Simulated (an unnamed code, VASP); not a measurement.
# Ag2Ir (Ag-Ir-Ag stack, (111) layers) in two plane-wave programs, part 2 of 2

One calculation is typed for both programs; each brings its own data sets. How far apart do they land? The cell is taken from a series of runs on this material, whose earlier steps may have relaxed, scaled, displaced or heated it; both programs get it as it stands.

VASP 6.6.1 and the unnamed code.

So far: Starting point; VASP: zone-centre phonons, PBE.

### 3. The unnamed code: zone-centre phonons, PBE

Level of this step: the unnamed code beside VASP: Kohn-Sham DFT, plane waves, PBE (unnamed code).

The unnamed code runs on its PAW soft_1 files.

The same cell, functional, mesh and smearing now go to the unnamed code, which takes its cutoff from its data sets.

File input.yaml:

```yaml
crystal:
  lattice:
    - [2.7566846809, 2.9308e-06, 0.0]
    - [-1.3783448786, 2.3873574985, 0.0]
    - [0.0, 0.0, 32.6681001532]
  atoms:
    - { symbol: Ag, position: [0.0, 0.0, 0.1615614787] }
    - { symbol: Ir, position: [0.3333333333, 0.6666666667, 0.2362250931] }
    - { symbol: Ag, position: [0.6666666667, 0.3333333333, 0.3108887075] }
  periodic: [true, true, false]
kpoints:
  mp_grid: { grid: [18, 18, 1] }
hamiltonian:
  xc: pbe
  pseudopotentials: { kind: paw, paw: { folder: soft_1 } }
scf:
  occupations: { method: fermi_dirac, width: 0.1 }
output:
  eigenvalues: true
phonons:
  method: dfpt
  qpoints:
    - [0, 0, 0]
    - [0.166666667, 0.0, 0.0]
    - [0.333333333, 0.0, 0.0]
    - [0.5, 0.0, 0.0]
```

The run is started by

```sh
$ dft run input.yaml --threads 4 --pin off --max-ram 12288MiB --backend cpu --events-out ev --progress --plain --runs-dir out
```

Numbers of over 12 decimals in the logs are rounded to 6 here.

The program printed:

```text
Warning: crystal.symmetry: narrowed to the stabiliser of the run's FFT grids — unitary ops 12 → 6. A phonons.method: dfpt run fills in the rows of the dynamical matrix that it does not solve by its symmetry operations, which is exact only for operations that map its FFT grids onto themselves: filled in by any other, the frequencies could depend on the order in which like atoms are typed, or, by more than the grids' own error, on where the crystal sits among the grids' points. Excluded: 6 operations. The run can therefore solve more perturbations, solve them on more k-points, or both, and cost more. [rest of the remark cut]
The run solves and reports these wavevectors of phonons.qpoints, in the list's order, at another value: [0.166666667, 0.0, 0.0] as [0.166667, 0.0, 0.0], [0.333333333, 0.0, 0.0] as [0.333333, 0.0, 0.0].
Engine: dft, aarch64-unknown-linux-gnu
Pseudopotentials: kind: paw
Pseudopotential: Ag, paw, valence charge 19, recommended cutoff 420 eV (normal), soft_1/Ag.paw
Pseudopotential: Ir, paw, valence charge 17, recommended cutoff 420 eV (normal), soft_1/Ir.paw
Functional definition: PBE
  parameter kappa = 0.804
  parameter beta = 0.066725
  exchange = pbe_x(kappa = kappa, mu = beta*pi^2/3)
  correlation = pbe_c(beta = beta)
Crystal: 3 atoms, lattice volume = 214.995 Å³
Basis set: ecut = 420 eV, 4195 PW (Γ), exchange–correlation on 40×40×450 points (8 copies of the dense FFT grid, shifted against one another)
Bands: 33, of which v1, the nominal top of the filled ones, is band 28 counted from 1 (27 counted from 0)
Symmetry: 12 space group operations
k-points: 37 of 324 (irreducible under 6 space group operations, time reversal used)
Non-local potential: Ag, projectors of the file, l = 0: 3, l = 1: 2, l = 2: 2, l = 3: 1
Non-local potential: Ir, projectors of the file, l = 0: 3, l = 1: 2, l = 2: 2, l = 3: 1
PAW form: soft (Blöchl's): semilocal exchange-correlation on the pseudo side does not see the compensation charge
PAW one-centre angular grid: Ag, 590 points (default); XC on 64 Gauss nodes
PAW one-centre angular grid: Ir, 590 points (default); XC on 64 Gauss nodes
Initial density: superposition of atomic densities (neutral atoms: chi_scale 0, normalization atom)
Initial wavefunctions: pseudopotential atomic-orbital guess
Functional: x = pbe(κ = 0.804, μ = 0.219515), c = pbe(β = 0.066725)
SCF iter   1: F=—  HF=-27118.282834 eV  |F-HF|=—  |Δ(HF+E_count)|=         —  Δρ=4.73e-2  dr2=1.98e1  ethr=3.10e-3  ⟨swp⟩=15.7  Hψ=9529  notcnv=0
preconditioner: auto → LDOS  [metal: Δε(μ)=0.170 eV  Ē_g=7.778 eV  σ=0.100 eV  W_gap=0.39  n_scr=22 (ndim 8)  ℏωp=14.1 eV  f_vac=0.733  D(μ)=2.44/eV (n_scr^D=14)  β→1.0]
SCF iter   2: F=—  HF=-27116.953418 eV  |F-HF|=—  |Δ(HF+E_count)|=    1.33e0  Δρ=2.21e-2  dr2=1.78e0  ethr=3.10e-3  ⟨swp⟩=4.4  Hψ=3278  notcnv=0  defer=14
SCF iter   3: F=—  HF=-27116.668743 eV  |F-HF|=—  |Δ(HF+E_count)|=   2.85e-1  Δρ=1.05e-2  dr2=6.54e-1  ethr=3.10e-3  ⟨swp⟩=3.5  Hψ=2834  notcnv=0  defer=10
SCF iter   4: F=—  HF=-27116.559161 eV  |F-HF|=—  |Δ(HF+E_count)|=   1.10e-1  Δρ=3.62e-3  dr2=4.31e-2  ethr=1.19e-3  ⟨swp⟩=3.4  Hψ=2496  notcnv=0  defer=10
SCF iter   5: F=—  HF=-27116.548099 eV  |F-HF|=—  |Δ(HF+E_count)|=   1.11e-2  Δρ=1.08e-3  dr2=2.16e-3  ethr=7.83e-5  ⟨swp⟩=4.2  Hψ=3367  notcnv=0  defer=10
SCF iter   6: F=—  HF=-27116.548541 eV  |F-HF|=—  |Δ(HF+E_count)|=   4.42e-4  Δρ=3.54e-4  dr2=2.91e-4  ethr=3.93e-6  ⟨swp⟩=3.3  Hψ=2776  notcnv=0  defer=10
SCF iter   7: F=—  HF=-27116.548515 eV  |F-HF|=—  |Δ(HF+E_count)|=   2.66e-5  Δρ=9.79e-5  dr2=2.01e-5  ethr=5.29e-7  ⟨swp⟩=3.4  Hψ=2642  notcnv=0  defer=10
SCF iter   8: F=—  HF=-27116.548510 eV  |F-HF|=—  |Δ(HF+E_count)|=   4.98e-6  Δρ=5.10e-5  dr2=4.17e-6  ethr=3.66e-8  ⟨swp⟩=3.8  Hψ=3110  notcnv=0  defer=10
SCF iter   9: F=—  HF=-27116.548488 eV  |F-HF|=—  |Δ(HF+E_count)|=   2.15e-5  Δρ=7.23e-6  dr2=8.68e-8  ethr=7.58e-9  ⟨swp⟩=3.5  Hψ=2884  notcnv=0  defer=10
SCF iter  10: F=—  HF=-27116.548488 eV  |F-HF|=—  |Δ(HF+E_count)|=   1.05e-7  Δρ=1.32e-6  dr2=4.59e-9  ethr=1.58e-10  ⟨swp⟩=3.3  Hψ=2767  notcnv=0  defer=10
SCF iter  11: F=—  HF=-27116.548488 eV  |F-HF|=—  |Δ(HF+E_count)|=   1.71e-8  Δρ=4.35e-7  dr2=7.18e-10  ethr=8.34e-12  ⟨swp⟩=3.8  Hψ=2917  notcnv=0  defer=10
SCF iter  12: F=—  HF=-27116.548488 eV  |F-HF|=—  |Δ(HF+E_count)|=   1.70e-9  Δρ=9.34e-8  dr2=2.00e-11  ethr=1.30e-12  ⟨swp⟩=3.5  Hψ=2672  notcnv=0  defer=10
SCF iter  13: F=-27116.548488 eV  HF=-27116.548488 eV  |F-HF|=3.06e-10  |Δ(HF+E_count)|=  8.00e-10  Δρ=1.58e-8  dr2=1.03e-12  ethr=1.00e-12  ⟨swp⟩=17.1  Hψ=9631  notcnv=0
SCF 1 converged in 13 iterations: F = -27116.548488 eV  dr2 = 1.03e-12
  greatest PAW one-centre occupation: 1.001 electrons in one spin orbital (limit 2), on the Ag atom at site 2 (counted from 0), in its partial waves of l = 0
NSCF: frozen V_eff on 37 k-points
WARN: eigensolver did not converge (k=5): 1 band(s) unlocked after 2 eigensolves, warm-restarted (20 sweeps on the last) at ethr=2.23e-12 eV (storage-precision floor; scheduled 1.00e-12 eV) (lowest unlocked band 32, counted from 0; max residual 5.96e-6 eV among the unlocked bands, 5.96e-6 eV over every band; other slots of this pass that fall short are told together in one closing line; warning suppressed until the next SCF loop or pass starts)
WARN: eigensolver did not converge in 12 slots of this pass, the one above among them; of largest residual over every band (k=30): 1 band(s) unlocked (lowest unlocked band 32, counted from 0; max residual 8.00e-3 eV among the unlocked bands, 8.00e-3 eV over every band); of lowest unlocked band (k=5): band 32
NSCF: frozen V_eff on 164 k-points
DFPT response loops at q = (0, 0, 0) (fractional): preconditioner auto → none (partly filled bands, converged f_vac=0.734); β = 0.50; Broyden in place of MSR1
NSCF: frozen V_eff on 648 k-points
DFPT response loops at q = (0.166667, 0, 0) (fractional): mixed as the last ones told, above
NSCF: frozen V_eff on 648 k-points
DFPT response loops at q = (0.333333, 0, 0) (fractional): mixed as the last ones told, above
NSCF: frozen V_eff on 328 k-points
DFPT response loops at q = (0.5, 0, 0) (fractional): mixed as the last ones told, above
SCF converged after 13 iterations
Free energy (F): -27116.548488 eV
Harris-Foulkes:  -27116.548488 eV  (|F-HF|=3.06e-10)
Internal energy: -27116.463851 eV  (E = F + TS)
E sigma→0 (E₀):  -27116.506170 eV
Entropy (-TS):   -0.084637 eV (-28.212 meV/atom)
Fermi energy:    -4.922551 eV
--- Per-component energies (eV) ---
  E_band       = -1883.372961
  E_kinetic    = 1474.826819
  E_local      = -246181.540177  (includes V_loc(G=0)·N_el)
  E_nonlocal   = 254.248288
  E_hartree    = 122254.169724
  E_xc         = -546.569944
  E_vxc        = -656.822567  (∫ρ·V_xc dr)
  E_paw        = -17176.845130  (= ΣΔE_a)
  E_vpaw       = -1282.425628  (= ΣTr[D̂ρ^β])
  E_aug_tail   = 0.001123  (compensation charges beyond the density's cutoff)
  E_ewald      = 112805.245446
  E_smearing   = -0.084637  (= −TS)
  E_closure    = 0.000000  (closes the sum)
  Σ components = -27116.548488   (vs F -27116.548488, Δ=0.00e0)
--- Band table (eV; the first three rows and the last of 37) ---
  k-point 0: bands = [... 24 lower, -7.9064, -7.0344, -7.0344, -6.0069, -4.6224, -4.5548, -4.5548, -0.4252, ... 1 higher]
  k-point 1: bands = [... 24 lower, -7.9216, -7.1091, -6.9563, -5.8584, -5.0434, -4.5750, -3.9991, -0.3536, ... 1 higher]
  k-point 2: bands = [... 24 lower, -7.9639, -7.2918, -6.7144, -5.5178, -5.3448, -4.6327, -3.2925, -0.1401, ... 1 higher]
  k-point 36: bands = [... 24 lower, -6.7076, -6.7076, -5.2278, 0.2022, 0.8124, 0.9015, 0.9015, 2.1074, ... 1 higher]
--- Phonons (Γ-DFPT): 6 representative perturbations + reference (Σ response iterations 39) ---
  ASR residual: 1.036e-3 → 0.000e0 eV/Å²; symmetrization residual: 9.265e-5 eV/Å²
  The last average, over the group as it would stand without the narrowing to the FFT grids, took up to 1.382e-5 eV/Å² of the zone centre's force constants
  ASR residual per site (eV/Å²): 4.19e-5 1.04e-3 1.23e-5
  Γ frequencies (cm⁻¹): 0.00 0.00 0.00 39.14 39.14 56.04 56.04 97.50 134.32
  non-analytic LO–TO correction: not included (Born effective charges unavailable; polar crystals: no LO–TO splitting at Γ)
--- Phonons (arbitrary-q DFPT): 4 explicit q-points ---
  q = [0, 0, 0] (of the zone-centre solve; hermiticity 1.37e-5, symmetrization 6.87e-6, taken by the last average 2.05e-6): -0.00 -0.00 0.00 39.14 39.14 56.04 56.04 97.50 134.32
  q = [0.166667, 0, 0] (6 solved perturbations in 1485 linear systems a pass and spin channel, the states on 324 of 324 k-point pairs; hermiticity 6.82e-6, symmetrization 6.14e-10, taken by the last average 2.25e-6): 25.16 53.89 67.44 69.57 79.34 104.46 112.18 114.21 131.39
  q = [0.333333, 0, 0] (6 solved perturbations in 1485 linear systems a pass and spin channel, the states on 324 of 324 k-point pairs; hermiticity 3.50e-6, symmetrization 9.71e-10, taken by the last average 1.25e-6): 45.01 64.94 80.44 102.08 103.48 106.40 131.50 183.55 186.67
  q = [0.5, 0, 0] (6 solved perturbations in 765 linear systems a pass and spin channel, the states on 164 of 324 k-point pairs; hermiticity 3.06e-6, symmetrization 6.82e-7, taken by the last average 1.05e-6): -6.07 76.52 84.79 85.91 115.29 118.42 122.14 209.64 210.83
  sum rule: each row above includes the acoustic sum rule's correction from the zone centre's row sums; it moved no ω² by more than (1.21 cm⁻¹)²
```

It took 17 min on 4 threads of Arm Neoverse V1, shared host; peak memory 4.2 GiB.

### 4. Differences

Known differences besides the potentials themselves: the unnamed code cuts the interaction across the vacuum, VASP repeats the sheet without a dipole correction; the data sets hold 55 valence electrons in the unnamed code (on its PAW soft_1 files) and 31 in VASP; the cutoff is 420 eV in the unnamed code and 500 eV in VASP. Total energies have different zeros and are not compared.

Compared:

| quantity | unnamed code | VASP | difference |
| --- | --- | --- | --- |
| optical mode 1 to 2 (cm⁻¹) | 39.1 | 37.0 | +2.1 |
| optical mode 3 to 4 (cm⁻¹) | 56.0 | 55.4 | +1.09 % |
| optical mode 5 (cm⁻¹) | 97.5 | 97.3 | +0.21 % |
| optical mode 6 (cm⁻¹) | 134.3 | 134.0 | +0.20 % |

Modes are paired by rising frequency, not by their patterns, so a pair may set unlike modes beside each other; they are those without the splitting of longitudinal modes. Where the cell holds vacuum, a pressure given here is an average over it and none of the material.

### 5. What came out

* r.m.s. difference of the optical zone-centre modes, each program's sorted by frequency (zone-centre phonons, PBE): 1.3 cm⁻¹
* difference in optical mode 3 to 4 (zone-centre phonons, PBE): +1.1 %

What this shows: The r.m.s. difference of the optical zone-centre modes, each program's sorted by frequency is 1.3 cm⁻¹ (zone-centre phonons, PBE). The data sets hold unlike numbers of valence electrons (55 in the unnamed code and 31 in VASP), so part of the differences may come from the potentials. Among the rows given in per cent, the largest difference of the zone-centre phonons, PBE pair is in optical mode 3 to 4, +1.1 %. How closely two codes agree says nothing of how well the functional describes the real material.

[Lines on the potential files, build, host, timing and source positions are cut from VASP's logs without a mark.]

[Logs are printed without paths, hosts, clocks, repeated set-up lines and the standing remarks that a program may print on its own settings, such as how far it seeks lower states.]

[Hosts, paths, dates, database ids (printed as entryN), source tags and the programs' standing remarks are cut or masked in the printed files.]

[VASP runs that did not converge can be left out without a line of their own.]
